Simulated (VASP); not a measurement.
OSZICAR of a VASP run on MnTlF3 (space group Cm):

OSZICAR:
```
       N       E                     dE             d eps       ncg     rms          rms(c)
DAV:   1     0.402887417399E+03    0.40289E+03   -0.23138E+04  3000   0.134E+03
DAV:   2    -0.243267932196E+01   -0.40532E+03   -0.38371E+03  3256   0.398E+02
DAV:   3    -0.307717168855E+02   -0.28339E+02   -0.28082E+02  3290   0.112E+02
DAV:   4    -0.311383516899E+02   -0.36663E+00   -0.36639E+00  3068   0.136E+01
DAV:   5    -0.311430272134E+02   -0.46755E-02   -0.46755E-02  3182   0.158E+00    0.149E+01
DAV:   6    -0.287883184109E+02    0.23547E+01   -0.25487E+01  3046   0.346E+01    0.167E+01
DAV:   7    -0.285840008693E+02    0.20432E+00   -0.15589E+00  2880   0.137E+01    0.102E+01
DAV:   8    -0.285357920816E+02    0.48209E-01   -0.29178E-01  3250   0.423E+00    0.532E+00
DAV:   9    -0.285098999039E+02    0.25892E-01   -0.11631E-01  3170   0.289E+00    0.645E-01
DAV:  10    -0.285104409466E+02   -0.54104E-03   -0.32726E-02  3010   0.150E+00    0.307E-01
DAV:  11    -0.285110123525E+02   -0.57141E-03   -0.14566E-03  3012   0.285E-01    0.988E-02
DAV:  12    -0.285111128819E+02   -0.10053E-03   -0.11222E-04  3010   0.106E-01    0.424E-02
DAV:  13    -0.285111757253E+02   -0.62843E-04   -0.50466E-05  2938   0.483E-02    0.182E-02
DAV:  14    -0.285111817455E+02   -0.60202E-05   -0.73001E-06  2900   0.174E-02    0.507E-03
DAV:  15    -0.285111819538E+02   -0.20826E-06   -0.43001E-07  1734   0.465E-03
   1 F= -.28511182E+02 E0= -.28511182E+02  d E =-.903250E-13  mag=     5.0000
```

Task: Which electronic solver shows in the log?

Result: It is blocked Davidson (ALGO = Normal, or the opening steps of other solvers). The INCAR had ALGO = Normal.

Task: How was spin treated?

Result: Collinear spin (ISPIN = 2): the summary line carries one mag value, 5.00 μB in the cell.

Task: Can the final energy be trusted as converged?

Result: The run converged. It stopped with EDIFF = 1E-6, NELM = 100 (PBEsol GGA, plane waves, VASP's PBE PAW potentials (set 64)).  The run has a spin-polarised start. Other spin orders were not tried in this run.

The structure comes from a computed database's MnTlF3 entry; how it stands against other phases isn't given here. The cell was not relaxed at this level.
